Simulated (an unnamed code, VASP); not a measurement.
**GaPCl2: VASP beside the unnamed code**

Contents of INCAR:

```
PREC = Accurate
ENCUT = 520
EDIFF = 1E-6
ISMEAR = 0
SIGMA = 0.1
LREAL = False
LASPH = True
NELM = 60
ALGO = Normal
ISIF = 2
LWAVE = False
LCHARG = False
LDIPOL = True
IDIPOL = 3
DIPOL = 0.5 0.5 0.501
GGA = PE
IVDW = 12
NBANDS = 24
```

File KPOINTS:

```
regular mesh
0
Gamma
  6 6 1
```

POSCAR

```
GaPCl2
1.0
    3.7395700000      0.0000000000      0.0000000000
   -1.8697850000      3.2385626192      0.0000000000
    0.0000000000      0.0000000000     32.0000000000
Ga P Cl
1 1 2
Direct
    0.3333333333      0.6666666667      0.5119270833
    0.6666666667      0.3333333333      0.4880729167
    0.3333333333      0.6666666667      0.5819270833
    0.6666666667      0.3333333333      0.4227604167
```

Input for the unnamed code:

```yaml
crystal:
  lattice:
    - [3.73957, 0.0, 0.0]
    - [-1.869785, 3.2385626192, 0.0]
    - [0.0, 0.0, 32.0]
  atoms:
    - { symbol: Ga, position: [0.3333333333, 0.6666666667, 0.5119270833] }
    - { symbol: P, position: [0.6666666667, 0.3333333333, 0.4880729167] }
    - { symbol: Cl, position: [0.3333333333, 0.6666666667, 0.5819270833] }
    - { symbol: Cl, position: [0.6666666667, 0.3333333333, 0.4227604167] }
  periodic: [true, true, false]
basis:
  ecutwfc: 420
kpoints:
  mp_grid: { grid: [6, 6, 1] }
hamiltonian:
  xc: pbe
  dispersion: d3bj
scf:
  occupations: { method: gaussian, width: 0.1 }
output:
  forces: true
  stress: true
  eigenvalues: true
```

The cell was built by a generator and needn't be a form met in nature.

Alike in both runs: task single point; functional PBE; dispersion D3(BJ); k mesh 6 × 6 × 1; occupations gaussian, width 0.1 eV; no spin polarisation.

|  | VASP | unnamed code |
| --- | --- | --- |
| version | VASP 6.6.1 | unnamed code |
| potentials or method | VASP PAW PBE potentials, release 64 (Ga_d, P, Cl) | scalar-relativistic, plane waves, PAW |
| plane-wave cutoff (eV) | 520 | 420 |
| valence electrons in the cell | 32 | 32 |

VASP gave:

```
gap on the k mesh at the Fermi level (eV) : 1.48
least direct gap on the mesh (eV)         : 1.48
rms of the force components (eV/Å)        : 0.653
```

Q: Which values does the unnamed code return?

A: gap on the k mesh at the Fermi level (eV): 1.46; least direct gap on the mesh (eV): 1.46; rms of the force components (eV/Å): 0.635.

Atom by atom the forces differ by 0.035 eV/Å (rms over components). The functional is the same, so the differences come from potentials, cutoffs and numerics. The unnamed code warned: «slab_cell_height_set».

Expect the measured gap to be larger: semilocal functionals such as PBE lack the derivative discontinuity.
